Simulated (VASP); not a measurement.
# Zn12H (a cell with a defect) in VASP: further runs

Runs on Zn12H (a cell with a defect). Level: PBE. Tasks: single point.

All numbers are computed with VASP 6.6.1; they aren't measurements. Logs are shortened: lines on timing, memory, paths and dates and some standing lists are left out, and cuts for length are marked.

### 1 The cell of the first run

The cell holds a defect, 13 atoms: a = 5.320 Å, b = 7.980 Å, c = 4.937 Å, α = 90.00°, β = 90.00°, γ = 120.00°.

### 2 Single point, PBE

Contents of INCAR:

```
SYSTEM = Zn12H
ALGO     = Normal         ! electronic algorithm
EDIFF    = 1E-6           ! SCF threshold, eV
ENCUT    = 520            ! plane-wave cutoff, eV
GGA      = PE             ! functional
ISIF     = 2              ! what is computed and relaxed
ISMEAR   = -1             ! smearing method
LASPH    = .TRUE.         ! aspherical terms in the spheres
LCHARG   = .FALSE.        ! write CHGCAR
LREAL    = .FALSE.        ! projectors in reciprocal space
LWAVE    = .FALSE.        ! write WAVECAR
NBANDS   = 84             ! bands
NELM     = 100            ! most SCF steps
PREC     = Accurate       ! precision mode
SIGMA    = 0.15           ! smearing width, eV
```

Contents of KPOINTS:

```
k-points
0
G
  2 2 2
  0 0 0
```

Contents of POSCAR:

```
Zn12H
1.0
    5.3200000000      0.0000000000      0.0000000000
   -3.9900000000      6.9108830000      0.0000000000
    0.0000000000      0.0000000000      4.9369600000
Zn H
12 1
Direct
   -0.0024219339      0.0030069917     -0.0247186153
    0.1611154919      0.2210739703      0.5237280568
    0.0092365999      0.3411348734      0.0249539090
    0.1660890010      0.5537128878      0.5215085450
    0.0072385399      0.6704089490      0.0202545530
    0.1520813098      0.8750300578      0.5260098423
    0.5066709533      0.0065885454     -0.0225847537
    0.6756563152      0.2231717464      0.5052108052
    0.5168635111      0.3483536120     -0.0425101330
    0.6578205065      0.5518294581      0.4673793023
    0.5016546673      0.6698298720     -0.0073373116
    0.6585085853      0.8822214153      0.4909932074
    0.3052017529      0.0884975207      0.2834657927
```

Potentials or basis: VASP PAW PBE potentials, release 64 (Zn, H).

Started as:

```bash
cat potpaw_PBE.64/Zn/POTCAR potpaw_PBE.64/H/POTCAR > POTCAR
mpirun -np 1 vasp_std > vasp.out
```

OUTCAR:

```text
SYSTEM = Zn12H
   EDIFF = 1E-6
   ENCUT = 520
   GGA = PE
   ISIF = 2
   ISMEAR = -1
   LASPH = .TRUE.
   LREAL = .FALSE.
   NELM = 100
   PREC = Accurate

 ion  position               nearest neighbor table
   1  0.998  0.003  0.975-   7 2.63  11 2.65   3 2.68   5 2.69   2 2.69   7 2.69   6 2.73   9 2.76
                            12 2.86  12 2.99
   2  0.161  0.221  0.524-   8 2.59   4 2.64  10 2.66   1 2.69  12 2.69   9 2.70   8 2.73   6 2.74
                             3 2.90   3 2.91
   3  0.009  0.341  0.025-  11 2.63   5 2.63   9 2.67   1 2.68   7 2.68   9 2.69   8 2.83   4 2.86
                             4 2.89   2 2.90   2 2.91   8 2.99
   4  0.166  0.554  0.522-   6 2.60   8 2.62  12 2.62  10 2.64   2 2.64  10 2.71  11 2.79   3 2.86
                             3 2.89   5 2.90   5 2.91  11 3.03
   5  0.007  0.670  0.020-   9 2.61   3 2.63  11 2.64   7 2.68   1 2.69  11 2.69  10 2.73   6 2.82
                             6 2.87   4 2.90   4 2.91
   6  0.152  0.875  0.526-  13 1.90   4 2.60  10 2.62  12 2.66  12 2.67   1 2.73   2 2.74   7 2.77
                             8 2.78   5 2.82   5 2.87
   7  0.507  0.007  0.977-   1 2.63  11 2.68   5 2.68   3 2.68   1 2.69   9 2.70   6 2.77   8 2.77
                            12 2.86  12 2.98   8 3.01
   8  0.676  0.223  0.505-   2 2.59   4 2.62  12 2.68  10 2.68   2 2.73   9 2.75   7 2.77   6 2.78
                             3 2.83   3 2.99   7 3.01
   9  0.517  0.348  0.957-   5 2.61  11 2.61   3 2.67   3 2.69   2 2.70   7 2.70   8 2.75   1 2.76
                            10 2.80  10 2.88
  10  0.658  0.552  0.467-   6 2.62   4 2.64  12 2.64   2 2.66   8 2.68   4 2.71   5 2.73   9 2.80
                            11 2.80   9 2.88  11 3.01
  11  0.502  0.670  0.993-   9 2.61   3 2.63   5 2.64   1 2.65   7 2.68   5 2.69   4 2.79  10 2.80
                            12 2.86  12 2.88  10 3.01   4 3.03
  12  0.659  0.882  0.491-   4 2.62  10 2.64   6 2.66   6 2.67   8 2.68   2 2.69   1 2.86   7 2.86
                            11 2.86  11 2.88   7 2.98   1 2.99
  13  0.305  0.088  0.283-   6 1.90

  LATTYP: Found a simple monoclinic cell.
 ALAT       =     5.3200000000
 B/A-ratio  =     0.9280000000
 C/A-ratio  =     1.3228757068
 COS(beta)  =    -0.1889822292

  Lattice vectors:

 A1 = (   5.3200000000,   0.0000000000,   0.0000000000)
 A2 = (   0.0000000000,   0.0000000000,   4.9369600000)
 A3 = (  -1.3300000000,  -6.9108830000,   0.0000000000)

Analysis of symmetry for initial positions (statically):
=====================================================================
 Subroutine PRICEL returns:
 Original cell was already a primitive cell.

 Routine SETGRP: Setting up the symmetry group for a
 simple monoclinic supercell.

 Subroutine GETGRP returns: Found  1 space group operations
 (whereof  1 operations were pure point group operations)
 out of a pool of  4 trial point group operations.

The static configuration has the point symmetry C_1 .

Analysis of symmetry for dynamics (positions and initial velocities):
=====================================================================
 Subroutine PRICEL returns:
 Original cell was already a primitive cell.

 Routine SETGRP: Setting up the symmetry group for a
 simple monoclinic supercell.

 Subroutine GETGRP returns: Found  1 space group operations
 (whereof  1 operations were pure point group operations)
 out of a pool of  4 trial point group operations.

The dynamic configuration has the point symmetry C_1 .

 Subroutine INISYM returns: Found  1 space group operations
 (whereof  1 operations are pure point group operations),
 and found     1 'primitive' translations

----------------------------------------------------------------------------------------

                                     Primitive cell

  volume of cell :     181.5118

  direct lattice vectors                    reciprocal lattice vectors
     5.320000000  0.000000000  0.000000000     0.187969925  0.108524482  0.000000000
    -3.990000000  6.910883000  0.000000000     0.000000000  0.144699310  0.000000000
     0.000000000  0.000000000  4.936960000     0.000000000  0.000000000  0.202553798

  length of vectors
     5.320000000  7.980000241  4.936960000     0.217048971  0.144699310  0.202553798

  position of ions in fractional coordinates (direct lattice)
     0.997578066  0.003006992  0.975281385
     0.161115492  0.221073970  0.523728057
     0.009236600  0.341134873  0.024953909
     0.166089001  0.553712888  0.521508545
     0.007238540  0.670408949  0.020254553
     0.152081310  0.875030058  0.526009842
     0.506670953  0.006588545  0.977415246
     0.675656315  0.223171746  0.505210805
     0.516863511  0.348353612  0.957489867
     0.657820507  0.551829458  0.467379302
     0.501654667  0.669829872  0.992662688
     0.658508585  0.882221415  0.490993207
     0.305201753  0.088497521  0.283465793

  ion indices of the primitive-cell ions
   primitive index   ion index
                 1           1
                 2           2
                 3           3
                 4           4
                 5           5
                 6           6
                 7           7
                 8           8
                 9           9
                10          10
                11          11
                12          12
                13          13

----------------------------------------------------------------------------------------

 KPOINTS: k-points

Automatic generation of k-mesh.
 Grid dimensions read from file:
 generate k-points for:    2    2    2

 Generating k-lattice:

  Cartesian coordinates                     Fractional coordinates (reciprocal lattice)
     0.093984962  0.054262241  0.000000000     0.500000000  0.000000000  0.000000000
     0.000000000  0.072349655  0.000000000     0.000000000  0.500000000  0.000000000
     0.000000000  0.000000000  0.101276899     0.000000000  0.000000000  0.500000000

  Length of vectors
     0.108524486  0.072349655  0.101276899

  Shift w.r.t. Gamma in fractional coordinates (k-lattice)
     0.000000000  0.000000000  0.000000000

 Subroutine IBZKPT returns following result:
 ===========================================

 Found      8 irreducible k-points:

 Following reciprocal coordinates:
            Coordinates               Weight
  0.000000  0.000000  0.000000      1.000000
  0.500000  0.000000  0.000000      1.000000
  0.000000  0.500000  0.000000      1.000000
  0.500000  0.500000  0.000000      1.000000
  0.000000  0.000000  0.500000      1.000000
  0.500000  0.000000  0.500000      1.000000
  0.000000  0.500000  0.500000      1.000000
  0.500000  0.500000  0.500000      1.000000
   k-points           NKPTS =      8   k-points in BZ     NKDIM =      8   number of bands    NBANDS=     84
   number of dos      NEDOS =    301   number of ions     NIONS =     13
   total plane-waves  NPLWV =  96000
   dimension x,y,z NGX =    40 NGY =   60 NGZ =   40
   dimension x,y,z NGXF=    80 NGYF=  120 NGZF=   80
   ions per type =              12   1
   NGX,Y,Z   is equivalent  to a cutoff of  12.50, 12.50, 13.47 a.u.
   NGXF,Y,Z  is equivalent  to a cutoff of  25.00, 25.00, 26.94 a.u.
 SYSTEM =  Zn12H
   PREC   = accura    normal or accurate (medium, high low for compatibility)
   ISTART =      0    job   : 0-new  1-cont  2-samecut
   ICHARG =      2    charge: 1-file 2-atom 10-const
   ISPIN  =      1    spin polarized calculation?
   LNONCOLLINEAR =      F non collinear calculations
   LSORBIT =      F    spin-orbit coupling
   LASPH  =      T    aspherical Exc in radial PAW
   ENCUT  =  520.0 eV  38.22 Ry    6.18 a.u.   9.89 14.84  9.18*2*pi/ulx,y,z
   NELM   =    100;   NELMIN=  2; NELMDL= -5     # of ELM steps
   EDIFF  = 0.1E-05   stopping-criterion for ELM
   LREAL  =      F    real-space projection
   EDIFFG = 0.1E-04   stopping-criterion for IOM
   NSW    =      0    number of steps for IOM
   IBRION =     -1    ionic relax: 0-MD 1-quasi-New 2-CG
   NFREE  =      0    steps in history (QN), initial steepest desc. (CG)
   ISIF   =      2    stress and relaxation
   ISYM   =      2    0-nonsym 1-usesym 2-fastsym
   POTIM  = 0.5000    time-step for ionic-motion
   TEBEG  =    0.0;   TEEND  =   0.0 temperature during run
   PSTRESS=    0.0 pullay stress
   NELECT =     145.0000    total number of electrons
   NUPDOWN=      -1.0000    fix difference up-down
   EMIN   =  10.00;   EMAX   =-10.00  energy-range for DOS
   EFERMI =   0.00;   METHOD = LEGACY
   ISMEAR =    -1;   SIGMA  =   0.15  broadening in eV -4-tet -1-fermi 0-gaus
   EFERMI_NEDOS =   21; number of points for ismear=-14 and -15
   IALGO  =     38    algorithm
   IMIX   =      4    mixing-type and parameters
     AMIX     =   0.40;   BMIX     =  1.00
     AMIX_MAG =   1.60;   BMIX_MAG =  1.00
  volume/ion in A,a.u.               =      13.96        94.22
  Fermi-wavevector in a.u.,A,eV,Ry     =   1.519017  2.870525 31.394246  2.307412
  Thomas-Fermi vector in A             =   2.628059
   LORBIT       =      0    0 simple, 1 ext, 2 COOP (PROOUT), +10 PAW based schemes
   GGA     = PE    functional components
   LHFCALC =     F    Hartree Fock is set to
   AEXX    =    0.0000 exact exchange contribution
   IVDW    =     0    specifies the selected vdW correction
   LEPSILON=     F    determine dielectric tensor
   LRPA    =     F    only Hartree local field effects (RPA)
 non-spin polarized calculation
  energy-cutoff  :      520.00
  volume of cell :      181.51
 maximum number of plane-waves:      4912
 NGX is ok and might be reduce to    40
   NGX = 19   NGY = 29   NGZ = 19

 number of electron     145.0000002 magnetization

 Free energy of the ion-electron system (eV)
  ---------------------------------------------------
  ext. energy  EPLUGINS =         0.00000000
  ---------------------------------------------------
  free energy    TOTEN  =       -16.18350470 eV

  energy without entropy =      -15.90552510  energy(sigma->0) =      -16.04451490

 E-fermi :   3.1062     XC(G=0): -11.6474

 val. band max:        3.0440836446   @ k =   0.5000   0.5000   0.0000
 cond. band min:       3.2052394127   @ k =   0.0000   0.5000   0.5000
 fundamental gap:      0.1611557680
 Fermi energy:         3.1061688550

 k-point     1 :       0.0000    0.0000    0.0000
  band No.  band energies     occupation
      1      -7.5785      2.00000
      2      -5.5829      2.00000
      3      -5.3660      2.00000
      4      -5.2040      2.00000
      5      -5.1720      2.00000
      6      -5.1291      2.00000
[... 76 lines left out ...]
     83       6.6635      0.00000
     84       7.3539      0.00000

 k-point     2 :       0.5000    0.0000    0.0000
  band No.  band energies     occupation
      1      -6.4417      2.00000
      2      -5.6247      2.00000
      3      -5.3661      2.00000
      4      -5.2079      2.00000
      5      -5.0215      2.00000
      6      -5.0112      2.00000
[... 511 lines left out ...]
     83       8.5411      0.00000
     84       8.6142      0.00000

 k-point     8 :       0.5000    0.5000    0.5000
  band No.  band energies     occupation
      1      -6.0555      2.00000
      2      -5.1464      2.00000
      3      -5.0914      2.00000
      4      -5.0426      2.00000
      5      -4.9984      2.00000
      6      -4.9204      2.00000
[... 76 lines left out ...]
     83       8.5087      0.00000
     84       8.7271      0.00000

------------------------ aborting loop because EDIFF is reached ----------------------------------------

  FORCE on cell =-STRESS in cart. coord.  units (eV):
  Direction    XX          YY          ZZ          XY          YZ          ZX
  --------------------------------------------------------------------------------------
  -------------------------------------------------------------------------------------
  Total        0.1911576      0.2168744     11.4298147      2.9766791     -0.1669648     -0.2541166
  in kB        1.6873200      1.9143179    100.8892727     26.2747032     -1.4737735     -2.2430498
  external PRESSURE =      34.8303035 kB  Pullay stress =       0.0000000 kB

 VOLUME and BASIS-vectors are now :
 -----------------------------------------------------------------------------
  energy-cutoff  :      520.00
  volume of cell :      181.51
      direct lattice vectors                 reciprocal lattice vectors
     5.320000000  0.000000000  0.000000000     0.187969925  0.108524482  0.000000000
    -3.990000000  6.910883000  0.000000000     0.000000000  0.144699310  0.000000000
     0.000000000  0.000000000  4.936960000     0.000000000  0.000000000  0.202553798

 POSITION                                       TOTAL-FORCE (eV/Angst)
 -----------------------------------------------------------------------------------
      5.29512      0.02078      4.81493         0.010764      0.035279      0.001575
     -0.02495      1.52782      2.58562        -0.027252     -0.040083     -0.018164
     -1.31199      2.35754      0.12320         0.017955     -0.002663      0.016193
     -1.32572      3.82664      2.57467        -0.022522      0.022229     -0.023929
     -2.63642      4.63312      0.10000         0.010698      0.014747      0.004106
     -2.68230      6.04723      2.59689         0.006258     -0.003395     -0.002987
      2.66920      0.04553      4.82546         0.025462      0.023994     -0.032081
      2.70404      1.54231      2.49421        -0.020439     -0.043972     -0.011998
      1.35978      2.40743      4.72709        -0.009743     -0.040414      0.012577
      1.29781      3.81363      2.30743         0.018284     -0.004904     -0.000169
     -0.00382      4.62912      4.90074         0.010595      0.032909     -0.002049
     -0.01680      6.09693      2.42401         0.000605     -0.005640      0.008141
      1.27057      0.61160      1.39946        -0.020665      0.011914      0.048786
 -----------------------------------------------------------------------------------
    total drift:                               -0.000396     -0.000378     -0.000282

  FREE ENERGIE OF THE ION-ELECTRON SYSTEM (eV)
  ---------------------------------------------------
  free  energy   TOTEN  =       -16.1835046992 eV

  energy  without entropy=      -15.9055251001  energy(sigma->0) =      -16.04451490
```

Run time: 4.5 min. Hardware: 1 thread of Intel Xeon 8259CL, shared host; peak memory 0.33 GiB.

Results:

* Free energy: -16.1835 eV
* Pressure: 3.5 GPa
* Largest force: 0.054 eV/Å
* Band gap on the k mesh: zero (an odd number of electrons rules out a gap without spin polarisation)

Forces in eV/Å, atoms in the order of the input:
```
Zn   0.011  0.035  0.002
Zn  -0.027 -0.040 -0.018
Zn   0.018 -0.003  0.016
Zn  -0.023  0.022 -0.024
Zn   0.011  0.015  0.004
Zn   0.006 -0.003 -0.003
Zn   0.025  0.024 -0.032
Zn  -0.020 -0.044 -0.012
Zn  -0.010 -0.040  0.013
Zn   0.018 -0.005  0.000
Zn   0.011  0.033 -0.002
Zn   0.001 -0.006  0.008
H   -0.021  0.012  0.049
```

Stress tensor (GPa, compression positive):
```
 0.17  2.63 -0.22
 2.63  0.19 -0.15
-0.22 -0.15 10.09
```

Caveat: the k points lie up to 0.64 Å⁻¹ apart, too coarse for converged energies and pressures of a metal.

### 3 Single point, PBE

Contents of INCAR:

```
PREC = Accurate
ENCUT = 520
EDIFF = 1E-6
ISMEAR = -1
SIGMA = 0.15
LREAL = F
LASPH = T
NELM = 60
ALGO = Normal
ISIF = 2
LWAVE = F
LCHARG = T
GGA = PE
LELF = T
LVHAR = T
NBANDS = 84
```

Contents of KPOINTS:

```
Automatic mesh
0
Gamma
  2 2 2
```

Contents of POSCAR:

```
Zn12H
1.0
    5.3200000000      0.0000000000      0.0000000000
   -3.9900000000      6.9108830000      0.0000000000
    0.0000000000      0.0000000000      4.9369600000
Zn H
12 1
Direct
   -0.0002821899      0.0086964285     -0.0401664182
    0.1644939951      0.2229092867      0.5271057493
    0.0110536515      0.3418810592      0.0137939137
    0.1648162865      0.5496547981      0.5141828170
    0.0038106195      0.6681635328      0.0210655950
    0.1508224351      0.8762845500      0.5159450350
    0.5122883790      0.0094922747     -0.0269599106
    0.6842441800      0.2222002601      0.5163096318
    0.5119805200      0.3419389389     -0.0473975888
    0.6511305028      0.5442141040      0.4586020547
    0.5049524379      0.6790593908     -0.0043143959
    0.6559874213      0.8830709477      0.4790802437
    0.3007937255      0.1262212079      0.2686268473
```

Potentials or basis: VASP PAW PBE potentials, release 64 (Zn, H).

Started as:

```bash
cat potpaw_PBE.64/Zn/POTCAR potpaw_PBE.64/H/POTCAR > POTCAR
mpirun -np 1 vasp_std > vasp.out
```

It took 4.4 min on 1 thread of Intel Xeon 8259CL, shared host; peak memory 0.34 GiB.

It converged, with:

```
Free energy            : -16.1020 eV
Pressure               : 3.8 GPa
Largest force          : 0.371 eV/Å
Band gap on the k mesh : zero (an odd number of electrons rules out a gap without spin polarisation)
```

Forces in eV/Å, atoms in the order of the input:
```
Zn   0.147 -0.299  0.155
Zn   0.010 -0.136 -0.137
Zn  -0.071  0.139  0.093
Zn  -0.065  0.304  0.019
Zn   0.002  0.202 -0.050
Zn   0.041 -0.094 -0.038
Zn  -0.121 -0.169  0.088
Zn  -0.214 -0.125 -0.202
Zn   0.014  0.283  0.116
Zn   0.108  0.353  0.033
Zn   0.088 -0.227 -0.098
Zn   0.010 -0.136  0.060
H    0.050 -0.095 -0.039
```

Stress tensor (GPa, compression positive):
```
 0.48  2.47 -0.23
 2.47  0.59 -0.16
-0.23 -0.16 10.23
```

Levels at points of the mesh, in eV from the Fermi level:
| k point | band 70 | band 71 | band 72 | band 73 | band 74 | band 75 |
| --- | --- | --- | --- | --- | --- | --- |
| (0.00, 0.00, 0.00) | -0.82 | -0.67 | -0.30 | 0.41 | 0.64 | 0.69 |
| (0.50, 0.00, 0.00) | -1.21 | -1.11 | -1.02 | -0.51 | -0.31 | 0.13 |
| (0.00, 0.50, 0.00) | -2.38 | -2.08 | -1.95 | 0.56 | 0.61 | 1.59 |
| (0.50, 0.50, 0.00) | -1.68 | -0.12 | -0.06 | 0.49 | 0.98 | 1.37 |
| (0.00, 0.00, 0.50) | -2.41 | -1.88 | -1.75 | -0.16 | 0.14 | 2.06 |
| (0.50, 0.00, 0.50) | -0.84 | -0.76 | -0.63 | 1.24 | 1.90 | 2.00 |
| (0.00, 0.50, 0.50) | -1.90 | -1.79 | -1.71 | -0.17 | 0.11 | 0.16 |
| (0.50, 0.50, 0.50) | -2.80 | -2.69 | -2.58 | 2.66 | 4.29 | 4.52 |

Caveat: the k points lie up to 0.64 Å⁻¹ apart, too coarse for converged energies and pressures of a metal.

(Continued in part 2 of 2.)

The gap in the log of VASP goes by the Fermi energy; the results here count the filled bands.